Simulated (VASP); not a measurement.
All values below come from HSE06 screened hybrid, VASP's PBE PAW potentials (set 64) (plane waves; VASP).

VASP input:

**KPOINTS**
```
Automatic mesh
0
Gamma
1 1 1
0 0 0
```

**POSCAR**
```
Ga31P31
1
   11.0671092088     0.0000000000     0.0000000000
    0.0000000000    11.0671092088     0.0000000000
    0.0000000000     0.0000000000    11.0671092088
Ga P
31 31
Direct
  0.5018705517   0.0010303092   0.0008648320
  0.7494347398   0.2499233973   0.9993682180
  0.7500502092   0.9996909241   0.2503829735
  0.0001451772   0.9999331376   0.9997599802
  0.2523148784   0.2507731620   0.0015257866
  0.4988663422   0.5009898986   0.0001706427
  0.7493088739   0.7476569557   0.0016284237
  0.2524192688   0.0015750853   0.2510114637
  0.5156385332   0.2636350221   0.2621342401
  0.7369210229   0.4842707460   0.2619623771
  0.4991199904   0.0008817605   0.5009034376
  0.7371796957   0.2633010023   0.4845292326
  0.7487204155   0.0014178387   0.7475616114
  0.9991304839   0.4978797433   0.0008066345
  0.2510508143   0.7487160943   0.9998084433
  0.0003876152   0.2498211621   0.2504180108
  0.2535003723   0.5029234449   0.2538979984
  0.4968131692   0.7466683892   0.2535326636
  0.9991342153   0.0009544247   0.4979997469
  0.2540723987   0.2539182168   0.5045537735
  0.7462160410   0.7464769103   0.5040169505
  0.2509553302   0.0000782641   0.7490389275
  0.4954099995   0.2540415517   0.7455002405
  0.7459618204   0.5034830908   0.7459565066
  0.9982642369   0.7474790368   0.2510120849
  0.9993651570   0.5009098807   0.5010656295
  0.2540623528   0.7460594611   0.4956165144
  0.9985074650   0.2510197837   0.7477070049
  0.2546124865   0.4944470710   0.7451194182
  0.5046296310   0.7460987184   0.7459442871
  0.0000285334   0.7488696717   0.7488865443
  0.6253932380   0.1268227662   0.1269218285
  0.8729227687   0.3743708695   0.1269090793
  0.8733706494   0.1266475332   0.3745627768
  0.1257707064   0.1252332383   0.1253024585
  0.3774300835   0.3765122888   0.1285380351
  0.6236345842   0.6222262657   0.1287722412
  0.8747701863   0.8743519526   0.1253528156
  0.3779436973   0.1294065963   0.3760337652
  0.8704125957   0.6217927940   0.3760958024
  0.6235817941   0.1287746648   0.6226026185
  0.8715334126   0.3765248069   0.6228191560
  0.8746684856   0.1251874985   0.8740183874
  0.1247484944   0.6241233403   0.1253819244
  0.3757222467   0.8752287175   0.1250787689
  0.1257331619   0.3753265627   0.3757734973
  0.3814347457   0.6191126784   0.3803125310
  0.6246182750   0.8744504221   0.3754907957
  0.1247273904   0.1251856801   0.6241653979
  0.3833461583   0.3826018299   0.6161627837
  0.6187235809   0.6186780740   0.6176951491
  0.8749282945   0.8753485743   0.6241425016
  0.3757488022   0.1252792101   0.8752042257
  0.6241109343   0.3754905224   0.8739133005
  0.8746328867   0.6241950935   0.8751476776
  0.1250219052   0.8747737445   0.3746590206
  0.1265229198   0.6247566487   0.6247591757
  0.3752020992   0.8737932566   0.6248251798
  0.1251633129   0.3743799543   0.8750004661
  0.3749846698   0.6247515067   0.8731324013
  0.6254752574   0.8748395251   0.8753459324
  0.1251998415   0.8746272294   0.8747327073
```

### INCAR
```
# general
SYSTEM   = Ga31P31
PREC     = Normal
ENCUT    = 400
LREAL    = Auto
LASPH    = .TRUE.
ISYM     = 0
NELECT   = 250.0

# electronic loop
EDIFF    = 1E-5
NELM     = 50
NELMIN   = 4
ALGO     = Normal
LMAXMIX  = 4

# smearing
ISMEAR   = 0
SIGMA    = 0.05

# functional
GGA      = PE
LHFCALC  = .TRUE.
AEXX     = 0.25
HFSCREEN = 0.2
PRECFOCK = Fast

# spin
ISPIN    = 2
MAGMOM   = 62*0.0323
NUPDOWN  = 2

# ions
ISIF     = 0

# output
LWAVE    = .FALSE.
LCHARG   = .FALSE.
LORBIT   = 10
```

POTCAR, in this order: Ga P (PBE.64 set). Program: vasp_gam. Read from the step before: WAVECAR.

The resulting files:

### OUTCAR
```
 ion  position               nearest neighbor table
   1  0.502  0.001  0.001-  61 2.40  32 2.40  53 2.40  45 2.40
   2  0.749  0.250  0.999-  32 2.39  43 2.40  33 2.40  54 2.40
   3  0.750  1.000  0.250-  34 2.39  38 2.40  32 2.40  48 2.40
   4  0.000  1.000  1.000-  62 2.40  35 2.41  43 2.41  38 2.41
   5  0.252  0.251  0.002-  53 2.40  35 2.40  59 2.41  36 2.41
   6  0.499  0.501  0.000-  36 2.39  60 2.39  37 2.39  54 2.41
   7  0.749  0.748  0.002-  55 2.40  38 2.40  61 2.41  37 2.42
   8  0.252  0.002  0.251-  45 2.40  35 2.40  56 2.41  39 2.42
   9  0.516  0.264  0.262-  32 2.45  36 2.47  39 2.47
  10  0.737  0.484  0.262-  33 2.45  37 2.46  40 2.47
  11  0.499  0.001  0.501-  41 2.39  39 2.39  58 2.40  48 2.41
  12  0.737  0.263  0.485-  34 2.46  42 2.47  41 2.48
  13  0.749  0.001  0.748-  52 2.40  43 2.40  41 2.41  61 2.41
  14  0.999  0.498  0.001-  59 2.40  33 2.40  44 2.41  55 2.41
  15  0.251  0.749  1.000-  60 2.39  45 2.41  44 2.41  62 2.41
  16  0.000  0.250  0.250-  34 2.39  35 2.40  33 2.40  46 2.40
  17  0.254  0.503  0.254-  47 2.37  36 2.40  46 2.41  44 2.42
  18  0.497  0.747  0.254-  47 2.36  37 2.40  48 2.41  45 2.42
  19  0.999  0.001  0.498-  34 2.40  56 2.40  52 2.40  49 2.40
  20  0.254  0.254  0.505-  50 2.37  39 2.41  49 2.41  46 2.42
  21  0.746  0.746  0.504-  51 2.36  40 2.41  52 2.41  48 2.42
  22  0.251  0.000  0.749-  58 2.39  53 2.40  49 2.40  62 2.41
  23  0.495  0.254  0.746-  50 2.37  41 2.40  53 2.42  54 2.42
  24  0.746  0.503  0.746-  51 2.37  42 2.40  54 2.41  55 2.42
  25  0.998  0.747  0.251-  44 2.40  38 2.40  56 2.41  40 2.42
  26  0.999  0.501  0.501-  42 2.39  57 2.39  40 2.40  46 2.41
  27  0.254  0.746  0.496-  47 2.36  57 2.42  58 2.42  56 2.42
  28  0.999  0.251  0.748-  49 2.40  43 2.40  59 2.41  42 2.41
  29  0.255  0.494  0.745-  50 2.37  60 2.42  57 2.42  59 2.43
  30  0.505  0.746  0.746-  51 2.37  60 2.42  58 2.42  61 2.42
  31  0.000  0.749  0.749-  57 2.39  52 2.40  55 2.40  62 2.41
  32  0.625  0.127  0.127-   2 2.39   3 2.40   1 2.40   9 2.45
  33  0.873  0.374  0.127-   2 2.40  16 2.40  14 2.40  10 2.45
  34  0.873  0.127  0.375-  16 2.39   3 2.39  19 2.40  12 2.46
  35  0.126  0.125  0.125-  16 2.40   5 2.40   8 2.40   4 2.41
  36  0.377  0.377  0.129-   6 2.39  17 2.40   5 2.41   9 2.47
  37  0.624  0.622  0.129-   6 2.39  18 2.40   7 2.42  10 2.46
  38  0.875  0.874  0.125-   3 2.40   7 2.40  25 2.40   4 2.41
  39  0.378  0.129  0.376-  11 2.39  20 2.41   8 2.42   9 2.47
...
```

OSZICAR:
```
       N       E                     dE             d eps       ncg     rms          rms(c)
DAV:   1    -0.319552736909E+03   -0.31955E+03   -0.16394E+01   636   0.106E+01    0.104E+01
DAV:   2    -0.319780335633E+03   -0.22760E+00   -0.73067E-01   696   0.159E+00    0.680E+00
DAV:   3    -0.319747140888E+03    0.33195E-01   -0.13953E-01   702   0.711E-01    0.402E+00
DAV:   4    -0.319736261650E+03    0.10879E-01   -0.51401E-02   714   0.391E-01    0.228E+00
DAV:   5    -0.319731278794E+03    0.49829E-02   -0.67211E-03   702   0.146E-01    0.132E+00
DAV:   6    -0.319729109072E+03    0.21697E-02   -0.21519E-03   711   0.845E-02    0.734E-01
DAV:   7    -0.319728438125E+03    0.67095E-03   -0.87686E-04   702   0.516E-02    0.396E-01
DAV:   8    -0.319728247549E+03    0.19058E-03   -0.29110E-04   711   0.290E-02    0.216E-01
DAV:   9    -0.319728210323E+03    0.37226E-04   -0.18420E-04   723   0.211E-02    0.117E-01
DAV:  10    -0.319728225911E+03   -0.15589E-04   -0.15615E-04   711   0.174E-02    0.644E-02
DAV:  11    -0.319728253820E+03   -0.27909E-04   -0.13967E-04   666   0.158E-02    0.392E-02
DAV:  12    -0.319728280934E+03   -0.27113E-04   -0.13320E-04   684   0.157E-02    0.275E-02
DAV:  13    -0.319728304024E+03   -0.23090E-04   -0.12219E-04   687   0.154E-02    0.229E-02
DAV:  14    -0.319728322516E+03   -0.18493E-04   -0.10669E-04   666   0.149E-02    0.208E-02
DAV:  15    -0.319728336808E+03   -0.14291E-04   -0.88533E-05   657   0.140E-02    0.192E-02
DAV:  16    -0.319728347619E+03   -0.10811E-04   -0.69996E-05   630   0.129E-02    0.177E-02
DAV:  17    -0.319728355704E+03   -0.80852E-05   -0.53837E-05   615   0.116E-02
   1 F= -.31972836E+03 E0= -.31972836E+03  d E =-.252089E-07  mag=     2.0000
```

**OUTCAR**
```
------------------------ aborting loop because EDIFF is reached ----------------------------------------
  volume of cell :     1355.51
      direct lattice vectors                 reciprocal lattice vectors
    11.067109209  0.000000000  0.000000000     0.090357832  0.000000000  0.000000000
     0.000000000 11.067109209  0.000000000     0.000000000  0.090357832  0.000000000
     0.000000000  0.000000000 11.067109209     0.000000000  0.000000000  0.090357832
  FREE ENERGIE OF THE ION-ELECTRON SYSTEM (eV)
  ---------------------------------------------------
  free  energy   TOTEN  =      -319.7283557038 eV

  energy  without entropy=     -319.7283556786  energy(sigma->0) =     -319.72835569

  exchange ACFDT corr.  =         0.00000000  see jH, gK, PRB 81, 115126

 total charge

# of ion       s       p       d       tot
------------------------------------------
    1        1.091   1.270   0.167   2.529
    2        1.080   1.283   0.169   2.532
    3        1.079   1.287   0.171   2.538
    4        1.080   1.273   0.166   2.520
    5        1.085   1.263   0.166   2.513
    6        1.081   1.290   0.170   2.542
    7        1.088   1.260   0.164   2.512
    8        1.089   1.255   0.163   2.508
    9        1.159   0.986   0.108   2.253
   10        1.117   0.989   0.113   2.219
   11        1.080   1.290   0.170   2.541
   12        1.197   0.978   0.103   2.279
   13        1.086   1.260   0.165   2.510
   14        1.092   1.264   0.166   2.521
   15        1.081   1.275   0.167   2.522
   16        1.080   1.285   0.170   2.535
   17        1.084   1.273   0.169   2.526
   18        1.083   1.282   0.169   2.535
   19        1.091   1.274   0.169   2.533
   20        1.084   1.275   0.169   2.528
   21        1.083   1.283   0.170   2.536
   22        1.080   1.274   0.167   2.522
   23        1.085   1.267   0.169   2.521
   24        1.085   1.266   0.169   2.520
   25        1.090   1.255   0.163   2.508
   26        1.081   1.290   0.170   2.541
   27        1.088   1.271   0.166   2.524
   28        1.084   1.263   0.166   2.513
   29        1.089   1.256   0.166   2.511
   30        1.088   1.265   0.166   2.519
   31        1.080   1.275   0.167   2.522
   32        1.017   1.522   0.000   2.539
   33        1.016   1.522   0.000   2.537
   34        1.018   1.522   0.000   2.540
   35        1.010   1.536   0.000   2.546
   36        1.014   1.521   0.000   2.536
   37        1.014   1.518   0.000   2.532
   38        1.011   1.535   0.000   2.546
   39        1.018   1.509   0.000   2.527
   40        1.016   1.511   0.000   2.528
   41        1.017   1.514   0.000   2.531
   42        1.015   1.520   0.000   2.535
   43        1.010   1.536   0.000   2.547
   44        1.015   1.524   0.000   2.540
   45        1.014   1.528   0.000   2.542
   46        1.009   1.533   0.000   2.542
   47        1.048   1.450   0.000   2.498
   48        1.008   1.534   0.000   2.542
   49        1.011   1.533   0.000   2.544
   50        1.051   1.465   0.000   2.516
   51        1.048   1.459   0.000   2.507
   52        1.012   1.532   0.000   2.544
   53        1.013   1.530   0.000   2.543
   54        1.009   1.532   0.000   2.541
   55        1.015   1.525   0.000   2.540
   56        1.023   1.512   0.000   2.535
   57        1.010   1.535   0.000   2.544
   58        1.010   1.535   0.000   2.544
   59        1.021   1.518   0.000   2.539
   60        1.010   1.535   0.000   2.545
   61        1.022   1.515   0.000   2.537
   62        1.010   1.535   0.000   2.545
--------------------------------------------------
tot         65.374  85.676   5.014 156.064

 magnetization (x)

# of ion       s       p       d       tot
------------------------------------------
    1       -0.000   0.009   0.003   0.011
    2       -0.001   0.002   0.001   0.002
    3       -0.001  -0.001   0.002  -0.000
    4       -0.001  -0.000   0.001  -0.000
    5       -0.001   0.006   0.003   0.008
    6       -0.001  -0.001   0.001  -0.002
    7        0.000  -0.000   0.001   0.001
    8        0.002  -0.000   0.002   0.003
    9        0.087   0.051   0.001   0.140
   10       -0.007  -0.017   0.004  -0.020
   11       -0.001  -0.001   0.001  -0.001
   12        0.167   0.097  -0.002   0.262
   13        0.001   0.005   0.003   0.008
   14       -0.003   0.006   0.002   0.005
   15       -0.001  -0.002   0.001  -0.002
   16       -0.001   0.001   0.001   0.001
   17       -0.003   0.012   0.007   0.016
   18       -0.003   0.002   0.006   0.005
   19        0.002   0.010   0.003   0.016
   20       -0.001   0.000   0.001   0.001
   21       -0.002  -0.003   0.003  -0.002
   22       -0.001  -0.001   0.000  -0.001
   23       -0.001   0.009   0.002   0.011
...
```
(Selected blocks of OUTCAR.)

The cell is charged, with a uniform compensating background. The supercell is sampled at Γ alone, which is coarse: total energies, pressure and levels can be off, energies of defects by several tenths of an eV.

The cell is a supercell with a defect, built from GaP (zinc blende): vac_Ga-vac_P, charge -2. NUPDOWN holds the total moment at 2 μB (a triplet). The highest filled spin-up level (3.77 eV) lies above the lowest empty spin-down level (2.93 eV), so this is a constrained state and probably not the ground state; compare with a run at NUPDOWN = 0. The cell's shape comes from a PBE relaxation.
